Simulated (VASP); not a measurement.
# Ca2SiSe4 (P4/mmm) in VASP: a series of runs

Ca2SiSe4 is run at these levels: PBE; tasks: single point.

Program: VASP 6.6.1. These are calculated values, not measurements. Logs are shortened: lines on timing, memory, paths and dates and some standing lists are left out, and cuts for length are marked.

## (1) The cell of the first run

It takes space group P4/mmm (No. 123, tetragonal). The conventional cell has a = 6.784 Å, b = 6.784 Å, c = 3.750 Å, α = 90.00°, β = 90.00°, γ = 90.00°. Ca (site symmetry mmm) has 8 Se at 3.05 Å and 2 Si at 3.39 Å and 2 Ca at 3.75 Å within 4.0 Å. Within 3.9 Å of Si (site symmetry 4/mmm) lie 8 Se at 2.99 Å and 4 Ca at 3.39 Å and 2 Si at 3.75 Å. Within 3.9 Å of Se (site symmetry m2m) lie 2 Si at 2.99 Å and 4 Ca at 3.05 Å and 6 Se at 3.29 to 3.75 Å.

## (2) Single point, PBE

Contents of INCAR:

```
SYSTEM = Ca2SiSe4
PREC = Accurate
ENCUT = 520
EDIFF = 1E-6
ISMEAR = 0
SIGMA = 0.1
LREAL = .FALSE.
LASPH = .TRUE.
NELM = 100
ALGO = Normal
ISIF = 2
LWAVE = .FALSE.
LCHARG = .TRUE.
GGA = PE
LELF = .TRUE.
LVHAR = .TRUE.
NBANDS = 33
```

Contents of KPOINTS:

```
regular mesh
0
G
  6 6 10
  0 0 0
```

Contents of POSCAR:

```
Ca2SiSe4
1.0
    6.7841810257      0.0000000000      0.0000000000
    0.0000000000      6.7841810257      0.0000000000
    0.0000000000      0.0000000000      3.7499560431
Ca Si Se
2 1 4
Direct
    0.0000000000      0.5000000000      0.5000000000
    0.5000000000      0.0000000000      0.5000000000
    0.5000000000      0.5000000000      0.5000000000
    0.2578205649      0.2578205649      0.0000000000
    0.7421794351      0.7421794351      0.0000000000
    0.7421794351      0.2578205649      0.0000000000
    0.2578205649      0.7421794351      0.0000000000
```

Potentials or basis: VASP PAW PBE potentials, release 64 (Ca_sv, Si, Se).

On the command line:

```console
> cat potpaw_PBE.64/Ca_sv/POTCAR potpaw_PBE.64/Si/POTCAR potpaw_PBE.64/Se/POTCAR > POTCAR
> mpirun -np 1 vasp_std > vasp.out
```

OUTCAR:

```text
SYSTEM = Ca2SiSe4
   PREC = Accurate
   ENCUT = 520
   EDIFF = 1E-6
   ISMEAR = 0
   LREAL = .FALSE.
   LASPH = .TRUE.
   NELM = 100
   ISIF = 2
   GGA = PE

 ion  position               nearest neighbor table
   1  0.000  0.500  0.500-
   2  0.500  0.000  0.500-
   3  0.500  0.500  0.500-
   4  0.258  0.258  0.000-
   5  0.742  0.742  0.000-
   6  0.742  0.258  0.000-
   7  0.258  0.742  0.000-

  LATTYP: Found a simple tetragonal cell.
 ALAT       =     6.7841810257
 C/A-ratio  =     0.5527499972

  Lattice vectors:

 A1 = (   6.7841810257,   0.0000000000,   0.0000000000)
 A2 = (   0.0000000000,   6.7841810257,   0.0000000000)
 A3 = (   0.0000000000,   0.0000000000,   3.7499560431)

Analysis of symmetry for initial positions (statically):
=====================================================================
 Subroutine PRICEL returns:
 Original cell was already a primitive cell.

 Routine SETGRP: Setting up the symmetry group for a
 simple tetragonal supercell.

 Subroutine GETGRP returns: Found 16 space group operations
 (whereof 16 operations were pure point group operations)
 out of a pool of 16 trial point group operations.

The static configuration has the point symmetry D_4h.

Analysis of symmetry for dynamics (positions and initial velocities):
=====================================================================
 Subroutine PRICEL returns:
 Original cell was already a primitive cell.

 Routine SETGRP: Setting up the symmetry group for a
 simple tetragonal supercell.

 Subroutine GETGRP returns: Found 16 space group operations
 (whereof 16 operations were pure point group operations)
 out of a pool of 16 trial point group operations.

The dynamic configuration has the point symmetry D_4h.

 Subroutine INISYM returns: Found 16 space group operations
 (whereof 16 operations are pure point group operations),
 and found     1 'primitive' translations

----------------------------------------------------------------------------------------

                                     Primitive cell

  volume of cell :     172.5921

  direct lattice vectors                    reciprocal lattice vectors
     6.784181026  0.000000000  0.000000000     0.147401727  0.000000000  0.000000000
     0.000000000  6.784181026  0.000000000     0.000000000  0.147401727  0.000000000
[... 97 lines left out ...]
   EDIFFG = 0.1E-04   stopping-criterion for IOM
   NSW    =      0    number of steps for IOM
   IBRION =     -1    ionic relax: 0-MD 1-quasi-New 2-CG
   NFREE  =      0    steps in history (QN), initial steepest desc. (CG)
   ISIF   =      2    stress and relaxation
   ISYM   =      2    0-nonsym 1-usesym 2-fastsym
   POTIM  = 0.5000    time-step for ionic-motion
   TEBEG  =    0.0;   TEEND  =   0.0 temperature during run
   PSTRESS=    0.0 pullay stress
   NELECT =      48.0000    total number of electrons
   NUPDOWN=      -1.0000    fix difference up-down
   EMIN   =  10.00;   EMAX   =-10.00  energy-range for DOS
   EFERMI =   0.00;   METHOD = LEGACY
   ISMEAR =     0;   SIGMA  =   0.10  broadening in eV -4-tet -1-fermi 0-gaus
   EFERMI_NEDOS =   21; number of points for ismear=-14 and -15
   IALGO  =     38    algorithm
   IMIX   =      4    mixing-type and parameters
     AMIX     =   0.40;   BMIX     =  1.00
     AMIX_MAG =   1.60;   BMIX_MAG =  1.00
  volume/ion in A,a.u.               =      24.66       166.39
  Fermi-wavevector in a.u.,A,eV,Ry     =   1.068599  2.019360 15.536554  1.141905
  Thomas-Fermi vector in A             =   2.204253
   LORBIT       =      0    0 simple, 1 ext, 2 COOP (PROOUT), +10 PAW based schemes
   GGA     = PE    functional components
   LHFCALC =     F    Hartree Fock is set to
   AEXX    =    0.0000 exact exchange contribution
   IVDW    =     0    specifies the selected vdW correction
   LEPSILON=     F    determine dielectric tensor
   LRPA    =     F    only Hartree local field effects (RPA)
 non-spin polarized calculation
 Gauss-broadening in eV      SIGMA  =   0.10
  energy-cutoff  :      520.00
  volume of cell :      172.59
 maximum number of plane-waves:      4671
   NGX = 25   NGY = 25   NGZ = 13

 number of electron      48.0000002 magnetization

 Free energy of the ion-electron system (eV)
  ---------------------------------------------------
  ext. energy  EPLUGINS =         0.00000000
  ---------------------------------------------------
  free energy    TOTEN  =       -28.65119526 eV

  energy without entropy =      -28.62971967  energy(sigma->0) =      -28.64045747

 E-fermi :   3.4659     XC(G=0):  -9.2956

 val. band max:        3.4597580369   @ k =   0.5000   0.1667   0.2000
 cond. band min:       3.4712339037   @ k =   0.1667   0.0000   0.4000
 fundamental gap:      0.0114758669
 Fermi energy:         3.4659049659

 k-point     1 :       0.0000    0.0000    0.0000
  band No.  band energies     occupation
      1     -37.0138      2.00000
      2     -37.0130      2.00000
      3     -18.0886      2.00000
      4     -18.0886      2.00000
      5     -18.0427      2.00000
      6     -18.0427      2.00000
[... 853 lines left out ...]
     32       7.7375      0.00000
     33       7.8236      0.00000

 [... further k-points ...]

------------------------ aborting loop because EDIFF is reached ----------------------------------------

  FORCE on cell =-STRESS in cart. coord.  units (eV):
  Direction    XX          YY          ZZ          XY          YZ          ZX
  --------------------------------------------------------------------------------------
  -------------------------------------------------------------------------------------
  Total        0.1288675      0.1288675      0.1553166      0.0000000      0.0000000      0.0000000
  in kB        1.1962807      1.1962807      1.4418081      0.0000000      0.0000000      0.0000000
  external PRESSURE =       1.2781231 kB  Pullay stress =       0.0000000 kB

 VOLUME and BASIS-vectors are now :
 -----------------------------------------------------------------------------
  energy-cutoff  :      520.00
  volume of cell :      172.59
      direct lattice vectors                 reciprocal lattice vectors
     6.784181026  0.000000000  0.000000000     0.147401727  0.000000000  0.000000000
     0.000000000  6.784181026  0.000000000     0.000000000  0.147401727  0.000000000
     0.000000000  0.000000000  3.749956043     0.000000000  0.000000000  0.266669793

 POSITION                                       TOTAL-FORCE (eV/Angst)
 -----------------------------------------------------------------------------------
      0.00000      3.39209      1.87498         0.000000      0.000000      0.000000
      3.39209      0.00000      1.87498         0.000000      0.000000      0.000000
      3.39209      3.39209      1.87498         0.000000      0.000000      0.000000
      1.74910      1.74910      0.00000        -0.000647     -0.000647      0.000000
      5.03508      5.03508      0.00000         0.000647      0.000647     -0.000000
      5.03508      1.74910      0.00000         0.000647     -0.000647     -0.000000
      1.74910      5.03508      0.00000        -0.000647      0.000647      0.000000
 -----------------------------------------------------------------------------------
    total drift:                                0.000000      0.000000      0.000000

  FREE ENERGIE OF THE ION-ELECTRON SYSTEM (eV)
  ---------------------------------------------------
  free  energy   TOTEN  =       -28.6511952602 eV

  energy  without entropy=      -28.6297196738  energy(sigma->0) =      -28.64045747
```

OSZICAR:

```text
N       E                     dE             d eps       ncg     rms          rms(c)
DAV:   1     0.366010193600E+03    0.36601E+03   -0.21665E+04  3968   0.131E+03
DAV:   2     0.170329651817E+01   -0.36431E+03   -0.35129E+03  4755   0.324E+02
DAV:   3    -0.275074345940E+02   -0.29211E+02   -0.28341E+02  6124   0.766E+01
DAV:   4    -0.290932342159E+02   -0.15858E+01   -0.15768E+01  6760   0.159E+01
DAV:   5    -0.291528875910E+02   -0.59653E-01   -0.59633E-01  5677   0.229E+00    0.705E+00
DAV:   6    -0.286854392552E+02    0.46745E+00   -0.74639E-01  4951   0.356E+00    0.421E+00
DAV:   7    -0.286440441702E+02    0.41395E-01   -0.26492E-01  4824   0.227E+00    0.163E+00
DAV:   8    -0.286484515540E+02   -0.44074E-02   -0.33313E-02  5152   0.987E-01    0.302E-01
DAV:   9    -0.286501642761E+02   -0.17127E-02   -0.48526E-03  5968   0.309E-01    0.103E-01
DAV:  10    -0.286508506806E+02   -0.68640E-03   -0.98380E-04  5888   0.115E-01    0.435E-02
DAV:  11    -0.286511141715E+02   -0.26349E-03   -0.23981E-04  4928   0.649E-02    0.136E-02
DAV:  12    -0.286511876246E+02   -0.73453E-04   -0.99261E-05  5000   0.352E-02    0.725E-03
DAV:  13    -0.286511946627E+02   -0.70380E-05   -0.12981E-05  4520   0.128E-02    0.205E-03
DAV:  14    -0.286511952602E+02   -0.59754E-06   -0.58939E-07  3800   0.341E-03
   1 F= -.28651195E+02 E0= -.28640457E+02  d E =-.214756E-01
```

stdout:

```text
POSCAR found type information on POSCAR CaSiSe
 POSCAR found :  3 types and       7 ions
 scaLAPACK will be used
 LDA part: xc-table for (Slater+PW92), standard interpolation
 POSCAR, INCAR and KPOINTS ok, starting setup
 FFT: planning ... GRIDC
 FFT: planning ... GRID_SOFT
 FFT: planning ... GRID
 WAVECAR not read
 entering main loop
```

Run time: 3.2 min. Hardware: 1 thread of Intel Xeon 6975P-C (Granite Rapids), shared host; peak memory 0.44 GiB.

Results:

```yaml
Free_energy: -28.6512 eV
Pressure: 0.1 GPa
Band_gap_on_the_k_mesh: zero (bands 24 and 25 overlap by 1.83 eV)
```

## (3) Single point, PBE

Contents of INCAR:

```
ALGO = Normal
EDIFF = 1E-7
ENCUT = 520
GGA = PE
ISIF = 2
ISMEAR = 0
LASPH = T
LCHARG = F
LREAL = F
LWAVE = F
NBANDS = 33
NELM = 100
PREC = Accurate
SIGMA = 0.1
```

Contents of KPOINTS:

```
k-points
0
Gamma
  6 6 10
```

POSCAR is that of step 2.

Potentials or basis: VASP PAW PBE potentials, release 64 (Ca_sv, Si, Se).

On the command line:

```console
> cat potpaw_PBE.64/Ca_sv/POTCAR potpaw_PBE.64/Si/POTCAR potpaw_PBE.64/Se/POTCAR > POTCAR
> mpirun -np 1 vasp_std > vasp.out
```

Wall time 3.2 min (1 thread of Intel Xeon 6975P-C (Granite Rapids), shared host); peak memory 0.44 GiB.

It converged, with:

| Item | Value |
| --- | --- |
| Free energy | -28.6512 eV |
| Pressure | 0.1 GPa |
| Band gap on the k mesh | zero (bands 24 and 25 overlap by 1.83 eV) |

Levels at points of the mesh, in eV from the Fermi level:
| k point | band 21 | band 22 | band 23 | band 24 | band 25 | band 26 | band 27 | band 28 |
| --- | --- | --- | --- | --- | --- | --- | --- | --- |
| (0.00, 0.00, 0.00) | -0.36 | -0.36 | -0.09 | 0.14 | 0.73 | 2.02 | 2.47 | 2.47 |
| (0.50, 0.00, 0.00) | -0.71 | -0.71 | -0.35 | -0.33 | 0.27 | 1.28 | 2.77 | 2.87 |
| (0.50, 0.50, 0.00) | -1.69 | -0.78 | -0.64 | -0.64 | 0.09 | 1.72 | 1.72 | 3.29 |
| (0.00, 0.00, 0.50) | -2.30 | 0.04 | 0.04 | 0.80 | 1.15 | 1.85 | 1.85 | 2.28 |
| (0.50, 0.00, 0.50) | -1.80 | -1.70 | -1.37 | 0.28 | 0.70 | 0.90 | 2.03 | 3.01 |
| (0.50, 0.50, 0.50) | -1.97 | -1.48 | -1.48 | -1.13 | -1.03 | 1.30 | 1.30 | 3.27 |
